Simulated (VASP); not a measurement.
# MgIBr in VASP: a series of runs

The runs below take MgIBr through single point, with PBE+D3(BJ).

All numbers are computed with VASP 6.6.1; they aren't measurements. Logs are shortened: lines on timing, memory, paths and dates and some standing lists are left out, and cuts for length are marked.

## (1) The structure

The cell holds a slab with vacuum, 3 atoms: a = 3.992 Å, b = 3.992 Å, c = 32.000 Å, α = 90.00°, β = 90.00°, γ = 120.00°.

The cell was built by a generator and needn't be a form met in nature.

## (2) Single point, PBE+D3(BJ)

INCAR

```
SYSTEM = MgIBr
PREC = Accurate ; ENCUT = 520
EDIFF = 1E-6 ; ISMEAR = 0
SIGMA = 0.1 ; LREAL = .False.
LASPH = .True. ; NELM = 80
ALGO = Fast ; ISIF = 2
LWAVE = .False. ; LCHARG = .True.
LDIPOL = .True. ; IDIPOL = 3
DIPOL = 0.5 0.5 0.500 ; GGA = PE
IVDW = 12 ; LELF = .True.
LVHAR = .True. ; LVACPOTAV = .True.
NBANDS = 15
```

KPOINTS

```
regular mesh
0
Gamma
  6 6 1
  0 0 0
```

POSCAR

```
MgIBr
1.0
    3.9924175188      0.0000000000      0.0000000000
   -1.9962087594      3.4575349938      0.0000000000
    0.0000000000      0.0000000000     32.0000000000
Mg Br I
1 1 1
Direct
    0.0000000000      0.0000000000      0.5029854079
    0.3333333333      0.6666666667      0.5483204175
    0.6666666667      0.3333333333      0.4486941746
```

Potentials or basis: VASP PAW PBE potentials, release 64 (Mg, Br, I).

Run with:

```sh
$ cat potpaw_PBE.64/Mg/POTCAR potpaw_PBE.64/Br/POTCAR potpaw_PBE.64/I/POTCAR > POTCAR
$ mpirun -np 1 vasp_std > vasp.out
```

OUTCAR:

```text
SYSTEM = MgIBr
   PREC = Accurate
   ENCUT = 520
   EDIFF = 1E-6
   ISMEAR = 0
   LREAL = .False.
   LASPH = .True.
   NELM = 80
   ISIF = 2
   GGA = PE
   IVDW = 12
 IVDW          = 12

 ion  position               nearest neighbor table
   1  0.000  0.000  0.503-   2 2.72   2 2.72   2 2.72   3 2.89   3 2.89   3 2.89
   2  0.333  0.667  0.548-   1 2.72   1 2.72   1 2.72
   3  0.667  0.333  0.449-   1 2.89   1 2.89   1 2.89

  LATTYP: Found a hexagonal cell.
 ALAT       =     3.9924175188
 C/A-ratio  =     8.0151937640

  Lattice vectors:

 A1 = (   3.9924175188,   0.0000000000,   0.0000000000)
 A2 = (  -1.9962087594,   3.4575349938,   0.0000000000)
 A3 = (   0.0000000000,   0.0000000000,  32.0000000000)

Analysis of symmetry for initial positions (statically):
=====================================================================
 Subroutine PRICEL returns:
 Original cell was already a primitive cell.

 Routine SETGRP: Setting up the symmetry group for a
 hexagonal supercell.

 Subroutine GETGRP returns: Found  6 space group operations
 (whereof  6 operations were pure point group operations)
 out of a pool of 24 trial point group operations.

The static configuration has the point symmetry C_3v.

Analysis of symmetry for dynamics (positions and initial velocities):
=====================================================================
 Subroutine PRICEL returns:
 Original cell was already a primitive cell.

 Routine SETGRP: Setting up the symmetry group for a
 hexagonal supercell.

 Subroutine GETGRP returns: Found  6 space group operations
 (whereof  6 operations were pure point group operations)
 out of a pool of 24 trial point group operations.

The dynamic configuration has the point symmetry C_3v.

 Subroutine INISYM returns: Found  6 space group operations
 (whereof  6 operations are pure point group operations),
 and found     1 'primitive' translations

----------------------------------------------------------------------------------------

                                     Primitive cell

  volume of cell :     441.7255

  direct lattice vectors                    reciprocal lattice vectors
     3.992417519  0.000000000  0.000000000     0.250474805  0.144611696  0.000000000
    -1.996208759  3.457534994  0.000000000     0.000000000  0.289223392  0.000000000
     0.000000000  0.000000000 32.000000000     0.000000000  0.000000000  0.031250000

  length of vectors
     3.992417519  3.992417519 32.000000000     0.289223392  0.289223392  0.031250000

  position of ions in fractional coordinates (direct lattice)
     0.000000000  0.000000000  0.502985408
     0.333333333  0.666666667  0.548320418
     0.666666667  0.333333333  0.448694175

[... 84 lines left out ...]
   GGA     = PE    functional components
   LHFCALC =     F    Hartree Fock is set to
   AEXX    =    0.0000 exact exchange contribution
   IVDW    =    12    specifies the selected vdW correction
   LEPSILON=     F    determine dielectric tensor
   LRPA    =     F    only Hartree local field effects (RPA)
 non-spin polarized calculation
 RMM-DIIS sequential band-by-band and
 Gauss-broadening in eV      SIGMA  =   0.10
  energy-cutoff  :      520.00
  volume of cell :      441.73
 maximum number of plane-waves:     11981
 NGX is ok and might be reduce to    30
   NGX = 15   NGY = 15   NGZ =119

 dipolmoment           0.000000      0.000000     -0.000290 electrons x Angstroem

 number of electron      16.0000001 magnetization

 dipolmoment           0.000000      0.000000      0.004069 electrons x Angstroem

 Free energy of the ion-electron system (eV)
  ---------------------------------------------------
  ext. energy  EPLUGINS =         0.00000000
  ---------------------------------------------------
  free energy    TOTEN  =        -8.44961675 eV

  energy without entropy =       -8.44961675  energy(sigma->0) =       -8.44961675

 E-fermi :  -4.0030     XC(G=0):  -1.9990

 val. band max:       -4.4814285986   @ k =   0.0000   0.0000   0.0000
 cond. band min:      -0.9306375651   @ k =   0.0000   0.0000   0.0000
 fundamental gap:      3.5507910335
 Fermi energy:        -4.0029973171

 k-point     1 :       0.0000    0.0000    0.0000
  band No.  band energies     occupation
      1     -18.9073      2.00000
      2     -16.4164      2.00000
      3      -8.1155      2.00000
      4      -6.0796      2.00000
      5      -6.0796      2.00000
      6      -5.7838      2.00000
      7      -4.4814      2.00000
      8      -4.4814      2.00000
      9      -0.9306      0.00000
     10       0.5412      0.00000
     11       1.2884      0.00000
     12       1.4598      0.00000
     13       1.7413      0.00000
     14       1.9788      0.00000
[... 95 lines left out ...]
      2     -15.7147      2.00000
      3      -8.2356      2.00000
      4      -7.7547      2.00000
      5      -7.4678      2.00000
      6      -6.9529      2.00000
      7      -6.0251      2.00000
      8      -5.6183      2.00000
      9       0.1084      0.00000
     10       1.7536      0.00000
     11       2.2941      0.00000
     12       3.3621      0.00000
     13       3.8485      0.00000
     14       4.0373      0.00000
     15       4.2700      0.00000

------------------------ aborting loop because EDIFF is reached ----------------------------------------

 vacuum level on the upper side and lower side of the slab       (xc-potential included)        -0.111        -0.150

 Edisp (eV)   -0.64368

 E8    (eV) :    -0.2951

  FORCE on cell =-STRESS in cart. coord.  units (eV):
  Direction    XX          YY          ZZ          XY          YZ          ZX
  --------------------------------------------------------------------------------------
  -------------------------------------------------------------------------------------
  Total      -0.04779    -0.04779    -0.03952     0.00000     0.00000     0.00000
  in kB      -0.17332    -0.17332    -0.14334     0.00000     0.00000     0.00000
  external pressure =       -0.16 kB  Pullay stress =        0.00 kB

 VOLUME and BASIS-vectors are now :
 -----------------------------------------------------------------------------
  energy-cutoff  :      520.00
  volume of cell :      441.73
      direct lattice vectors                 reciprocal lattice vectors
     3.992417519  0.000000000  0.000000000     0.250474805  0.144611696  0.000000000
    -1.996208759  3.457534994  0.000000000     0.000000000  0.289223392  0.000000000
     0.000000000  0.000000000 32.000000000     0.000000000  0.000000000  0.031250000

 POSITION                                       TOTAL-FORCE (eV/Angst)
 -----------------------------------------------------------------------------------
      0.00000      0.00000     16.09553        -0.000000      0.000000      0.000609
     -0.00000      2.30502     17.54625         0.000000     -0.000000     -0.011456
      1.99621      1.15251     14.35821         0.000000      0.000000      0.010846
 -----------------------------------------------------------------------------------
    total drift:                                0.000000     -0.000000      0.000150

  FREE ENERGIE OF THE ION-ELECTRON SYSTEM (eV)
  ---------------------------------------------------
  free  energy   TOTEN  =        -9.0932975475 eV

  energy  without entropy=       -9.0932975475  energy(sigma->0) =       -9.09329755

 vacuum level on the upper side and lower side of the slab         1.691         1.638
```

OSZICAR:

```text
N       E                     dE             d eps       ncg     rms          rms(c)
DAV:   1     0.123316093994E+03    0.12332E+03   -0.40646E+03   210   0.683E+02
DAV:   2     0.892510553258E+01   -0.11439E+03   -0.10558E+03   390   0.111E+02
DAV:   3    -0.811405784361E+01   -0.17039E+02   -0.16936E+02   308   0.594E+01
[... 13 lines left out ...]
RMM:  17    -0.844961050385E+01   -0.39145E-05   -0.17527E-07   227   0.208E-03    0.555E-04
RMM:  18    -0.844961355028E+01   -0.30464E-05   -0.52367E-08   197   0.133E-03    0.346E-04
RMM:  19    -0.844961541960E+01   -0.18693E-05   -0.33627E-08   181   0.122E-03    0.166E-04
RMM:  20    -0.844961650939E+01   -0.10898E-05   -0.28129E-08   184   0.115E-03    0.978E-05
RMM:  21    -0.844961675206E+01   -0.24267E-06   -0.29351E-09   160   0.103E-03
   1 F= -.90932975E+01 E0= -.90932975E+01  d E =-.359172E-12
```

Run time: 1.9 min. Hardware: 1 thread of Intel Xeon 6975P-C (Granite Rapids), shared host; peak memory 0.52 GiB.

Results:

```
Free energy                            : -9.0933 eV
Largest force                          : 0.011 eV/Å
Band gap on the k mesh                 : 3.55 eV, direct
Dispersion energy per atom             : -0.215 eV
Ionisation potential of the upper face : 6.17 eV
```

Forces in eV/Å, atoms in the order of the input:
```
Mg   0.000  0.000  0.001
Br   0.000  0.000 -0.011
I    0.000  0.000  0.011
```

Caveat: spin-orbit coupling is left out, which moves the levels of the heavy elements. As with any semilocal functional, this PBE gap is likely too small.

## (3) Single point, PBE+D3(BJ)

This run uses another cell than the first one, of 125.43 Å³/atom, 0.852 times its volume.

INCAR

```
  ALGO = Normal
  DIPOL = 0.5 0.5 0.500
  EDIFF = 1E-7
  ENCUT = 520
  GGA = PE
  IDIPOL = 3
  ISIF = 2
  ISMEAR = 0
  IVDW = 12
  LASPH = True
  LCHARG = True
  LDIPOL = True
  LELF = True
  LREAL = False
  LVACPOTAV = True
  LVHAR = True
  LWAVE = False
  NBANDS = 15
  NELM = 80
  PREC = Accurate
  SIGMA = 0.1
```

KPOINTS

```
k-points
0
Gamma
  6 6 1
```

POSCAR

```
MgIBr
1.0
    3.6848193600      0.0000000000      0.0000000000
   -1.8424096800      3.1911471741      0.0000000000
    0.0000000000      0.0000000000     32.0000000000
Mg Br I
1 1 1
Direct
    0.0000000000      0.0000000000      0.5000000000
    0.3333333333      0.6666666667      0.5488331296
    0.6666666667      0.3333333333      0.4511668704
```

Potentials or basis: VASP PAW PBE potentials, release 64 (Mg, Br, I).

Run with:

```sh
$ cat potpaw_PBE.64/Mg/POTCAR potpaw_PBE.64/Br/POTCAR potpaw_PBE.64/I/POTCAR > POTCAR
$ mpirun -np 1 vasp_std > vasp.out
```

It took 83 s on 1 thread of Intel Xeon 6975P-C (Granite Rapids), shared host; peak memory 0.46 GiB.

It converged, with:

```yaml
Free_energy: -8.5641 eV
Largest_force: 1.943 eV/Å
Band_gap_on_the_k_mesh: 4.05 eV, indirect (least direct gap 4.33 eV)
Dispersion_energy_per_atom: -0.256 eV
Ionisation_potential_of_the_upper_face: 6.35 eV
```

Forces in eV/Å, atoms in the order of the input:
```
Mg   0.000  0.000  1.731
Br   0.000  0.000  0.213
I    0.000  0.000 -1.943
```

Levels at points of the mesh, in eV from the valence-band top:
```tsv
k point	band 6	band 7	band 8	band 9	band 10	band 11
(0.00, 0.00, 0.00)	-0.92	0.00	0.00	4.33	5.27	5.67
(0.50, 0.00, 0.00)	-1.84	-1.59	-1.04	4.05	4.90	6.01
```

Caveat: spin-orbit coupling is left out, which moves the levels of the heavy elements.
